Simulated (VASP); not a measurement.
BIr under changes of volume

One of the cells (10.444 Å³/atom); the others are scaled copies at fixed shape and fractional positions:

```
B Ir
1.0
     2.75405    0.00000    0.00000
     0.00000    2.75405    0.00000
     0.00000    0.00000    2.75405
B Ir
1 1
Direct
  0.50000 0.50000 0.50000
  0.00000 0.00000 0.00000
```

The cell was built by a generator and needn't be a form met in nature.

* Program: VASP 6.6.1
* Functional: PBE
* Potentials or basis: VASP PAW PBE potentials, release 64 (B, Ir)
* Cutoff: 520 eV
* k mesh: 10 × 10 × 10
* Occupations: fermi-dirac, width 0.05 eV
* Spin: no spin polarisation

```tsv
volume (Å³/atom)	energy over the lowest point (meV/atom)	pressure (GPa)
9.625	46.37	25.9
9.830	19.19	16.6
10.035	3.19	8.4
10.444	0.00	-5.6
10.649	10.83	-11.5
10.854	?	?
```

**Question.** What does the run at 10.854 Å³/atom give?

**Answer.** Energy over the lowest point 28.79 meV/atom; pressure -16.8 GPa.

Worked out: A Birch-Murnaghan fit of order 3 (a polynomial in V^(-2/3)) to the other rows has its minimum at 10.27 Å³/atom with B0 = V·E''(V) = 343 GPa and B' = 4.6. It gives 28.79 meV/atom at 10.854 Å³/atom, against the run's 28.79, and -dE/dV = -16.6 GPa, against -16.8.

Energies are extrapolated to zero smearing.

Cost: 6 timed runs behind this (PBE equation of state; inputs of 2 atoms) took 8 to 9.1 s of wall time each (median 8.2 s), on one MPI rank of Intel Xeon Platinum 8488C (Sapphire Rapids). Launch command: `mpirun -np 1 vasp_std > vasp.out`. The hosts were shared, so the times are rough.
